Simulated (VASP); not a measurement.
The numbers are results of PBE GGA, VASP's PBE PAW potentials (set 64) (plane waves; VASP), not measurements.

A VASP calculation is set up with these files.

KPOINTS:
```
Automatic mesh
0
Gamma
15 15 15
0 0 0
```

### POSCAR
```
Cu
1
    0.0000000000     1.8381350000     1.8061460000
    1.8182140000     0.0000000000     1.8061460000
    1.8182140000     1.8381350000     0.0000000000
Cu
1
Direct
  0.0000000000   0.0000000000   0.0000000000
```

### INCAR
```
ALGO  =  Normal
EDIFF  =  1E-6
ENCUT  =  400
GGA  =  PE
ISIF  =  2
ISMEAR  =  1
LASPH  =  .TRUE.
LCHARG  =  .FALSE.
LMAXMIX  =  4
LREAL  =  .FALSE.
LWAVE  =  .FALSE.
NELM  =  100
PREC  =  Accurate
SIGMA  =  0.1
SYSTEM  =  Cu
```

POTCAR, in this order: Cu (PBE.64 set). Program: vasp_std.

The resulting files:

OSZICAR:
```
       N       E                     dE             d eps       ncg     rms          rms(c)
DAV:   1     0.308386212563E+02    0.30839E+02   -0.48918E+03  9529   0.168E+03
DAV:   2    -0.427621662714E+01   -0.35115E+02   -0.33358E+02  9258   0.180E+02
DAV:   3    -0.462015405446E+01   -0.34394E+00   -0.34287E+00 10708   0.258E+01
DAV:   4    -0.462252252243E+01   -0.23685E-02   -0.23683E-02 10845   0.190E+00
DAV:   5    -0.462255052675E+01   -0.28004E-04   -0.28004E-04 10659   0.166E-01    0.764E+00
DAV:   6    -0.412056480490E+01    0.50199E+00   -0.17258E+01  9726   0.953E+01    0.404E+00
DAV:   7    -0.373846379151E+01    0.38210E+00   -0.27563E+00  9794   0.378E+01    0.576E-01
DAV:   8    -0.372801872418E+01    0.10445E-01   -0.51355E-03  9855   0.118E+00    0.293E-01
DAV:   9    -0.372650719623E+01    0.15115E-02   -0.10785E-02 10183   0.221E+00    0.303E-02
DAV:  10    -0.372650855759E+01   -0.13614E-05   -0.54532E-05 13612   0.152E-01    0.677E-03
DAV:  11    -0.372650794844E+01    0.60915E-06   -0.36622E-07  6555   0.106E-02
   1 F= -.37265079E+01 E0= -.37264093E+01  d E =-.295806E-03
```

### OUTCAR
```
------------------------ aborting loop because EDIFF is reached ----------------------------------------
  FORCE on cell =-STRESS in cart. coord.  units (eV):
  Direction    XX          YY          ZZ          XY          YZ          ZX
  --------------------------------------------------------------------------------------
  Total       -0.1097991     -0.1736701     -0.0950999      0.0000000      0.0000000      0.0000000
  in kB      -14.5714913    -23.0478546    -12.6207565      0.0000000      0.0000000      0.0000000
  external PRESSURE =     -16.7467008 kB  Pullay stress =       0.0000000 kB
  volume of cell :       12.07
      direct lattice vectors                 reciprocal lattice vectors
     0.000000000  1.838135000  1.806146000    -0.274995133  0.272014841  0.276832548
     1.818214000  0.000000000  1.806146000     0.274995133 -0.272014841  0.276832548
     1.818214000  1.838135000  0.000000000     0.274995133  0.272014841 -0.276832548
 POSITION                                       TOTAL-FORCE (eV/Angst)
 -----------------------------------------------------------------------------------
      0.00000      0.00000      0.00000         0.000000     -0.000000      0.000000
 -----------------------------------------------------------------------------------
    total drift:                                0.000000     -0.000000      0.000000
  FREE ENERGIE OF THE ION-ELECTRON SYSTEM (eV)
  ---------------------------------------------------
  free  energy   TOTEN  =        -3.7265079484 eV

  energy  without entropy=       -3.7262121426  energy(sigma->0) =       -3.72640935
```
(Selected blocks of OUTCAR.)

The compound is Cu in the fcc structure. The cell was not relaxed at this level, and the lattice is slightly strained from cubic to face-centred orthorhombic (Fmmm).
